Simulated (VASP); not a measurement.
Level of theory: PBE GGA, VASP's PBE PAW potentials (set 64) (plane waves; VASP 6.6.1).

A VASP calculation is set up with these files.

### INCAR
```
! general
SYSTEM  =  NaF
PREC    =  Accurate
ENCUT   =  600   ! plane-wave cut-off (eV)
LREAL   =  .False.   ! projection in real space or not
LASPH   =  .True.

! electronic loop
EDIFF   =  1E-7   ! SCF stop (eV)
NELM    =  100   ! most electronic steps
ALGO    =  Normal   ! blocked Davidson

! smearing
ISMEAR  =  0
SIGMA   =  0.05   ! width (eV)

! functional
GGA     =  PE

! ions
ISIF    =  2

! output
LWAVE   =  .False.
LCHARG  =  .False.
```

File KPOINTS:
```
kpoints
0
Gamma
 10 10 10
0 0 0
```

**POSCAR**
```
NaF
1.0
  0.0000000000   2.2522070990   2.3460490615
  2.3460490615   0.0000000000   2.3460490615
  2.3460490615   2.2522070990   0.0000000000
Na F
1 1
Cart
  0.0000000000   0.0000000000   0.0000000000
  2.3460490615   2.2522070990   2.3460490615
```

POTCAR, in this order: Na_pv F (PBE.64 set). Program: vasp_std.

The resulting files:

### OSZICAR
```
       N       E                     dE             d eps       ncg     rms          rms(c)
DAV:   1     0.122384132978E+03    0.12238E+03   -0.88817E+03  2267   0.172E+03
DAV:   2    -0.187975009774E+01   -0.12426E+03   -0.11555E+03  2366   0.390E+02
DAV:   3    -0.936675105313E+01   -0.74870E+01   -0.74533E+01  2547   0.967E+01
DAV:   4    -0.945031079272E+01   -0.83560E-01   -0.83543E-01  2499   0.108E+01
DAV:   5    -0.945118848887E+01   -0.87770E-03   -0.87768E-03  2532   0.114E+00    0.543E+00
DAV:   6    -0.856294821042E+01    0.88824E+00   -0.38237E+00  2753   0.190E+01    0.185E+00
DAV:   7    -0.855192986248E+01    0.11018E-01   -0.29952E-02  2271   0.260E+00    0.105E+00
DAV:   8    -0.855310909552E+01   -0.11792E-02   -0.28890E-02  2253   0.430E+00    0.122E-01
DAV:   9    -0.855396832198E+01   -0.85923E-03   -0.39461E-03  2550   0.693E-01    0.877E-02
DAV:  10    -0.855388757105E+01    0.80751E-04   -0.51891E-04  2361   0.328E-01    0.113E-02
DAV:  11    -0.855388518540E+01    0.23856E-05   -0.16283E-05  2553   0.762E-02    0.338E-03
DAV:  12    -0.855388540653E+01   -0.22113E-06   -0.12460E-06  2319   0.183E-02    0.151E-03
DAV:  13    -0.855388512698E+01    0.27955E-06   -0.17293E-07  2331   0.478E-03    0.293E-04
DAV:  14    -0.855388509862E+01    0.28357E-07   -0.10425E-08  1410   0.199E-03
   1 F= -.85538851E+01 E0= -.85538851E+01  d E =-.682517E-19
```

### OUTCAR
```
------------------------ aborting loop because EDIFF is reached ----------------------------------------
  FORCE on cell =-STRESS in cart. coord.  units (eV):
  Direction    XX          YY          ZZ          XY          YZ          ZX
  --------------------------------------------------------------------------------------
  Total        0.1541145      0.7737874      0.1541145      0.0000000      0.0000000      0.0000000
  in kB        9.9595917     50.0057240      9.9595917      0.0000000      0.0000000      0.0000000
  external PRESSURE =      23.3083025 kB  Pullay stress =       0.0000000 kB
  volume of cell :       24.79
      direct lattice vectors                 reciprocal lattice vectors
     0.000000000  2.252207099  2.346049062    -0.213124273  0.222004451  0.213124273
     2.346049062  0.000000000  2.346049062     0.213124273 -0.222004451  0.213124273
     2.346049062  2.252207099  0.000000000     0.213124273  0.222004451 -0.213124273
  FREE ENERGIE OF THE ION-ELECTRON SYSTEM (eV)
  ---------------------------------------------------
  free  energy   TOTEN  =        -8.5538850986 eV

  energy  without entropy=       -8.5538850986  energy(sigma->0) =       -8.55388510
```
(Selected blocks of OUTCAR.)

The compound is NaF in the rock salt structure. This cell was strained or had an atom moved on purpose.
